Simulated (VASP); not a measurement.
OSZICAR of a VASP run on Cd31InTe31:

**OSZICAR**
```
       N       E                     dE             d eps       ncg     rms          rms(c)
DAV:   1    -0.148723984947E+03   -0.14872E+03   -0.52069E-05  1488   0.127E-02    0.113E-02
RMM:   2    -0.148723983578E+03    0.13696E-05   -0.67897E-06  1129   0.465E-03    0.607E-03
RMM:   3    -0.148723983272E+03    0.30578E-06   -0.18385E-06   982   0.194E-03    0.389E-03
RMM:   4    -0.148723983220E+03    0.51456E-07   -0.34209E-07   823   0.914E-04
   1 F= -.14872398E+03 E0= -.14872398E+03  d E =-.389135E-11  mag=     1.0000
```

Which electronic solver shows in the log?

It is blocked Davidson (ALGO = Normal, or the opening steps of other solvers) and then RMM-DIIS (ALGO = Fast or VeryFast). The INCAR had ALGO = Fast.

How was spin treated?

Collinear spin (ISPIN = 2): the summary line carries one mag value, 1.00 μB in the cell.

Can the final energy be trusted as converged?

The run converged. It stopped with EDIFF = 1E-6, NELM = 100 (PBE GGA, plane waves, VASP's PBE PAW potentials (set 64)). This is a single-point run at fixed geometry, so its convergence is that of the electrons alone and doesn't show that the structure is relaxed. The supercell is sampled at Γ alone, which is coarse: total energies, pressure and levels can be off, energies of defects by several tenths of an eV.

The cell is a supercell with a defect, built from CdTe (zinc blende): In_Cd-vac_Te. The total moment is imposed (NUPDOWN), so this need not be the lowest spin state.
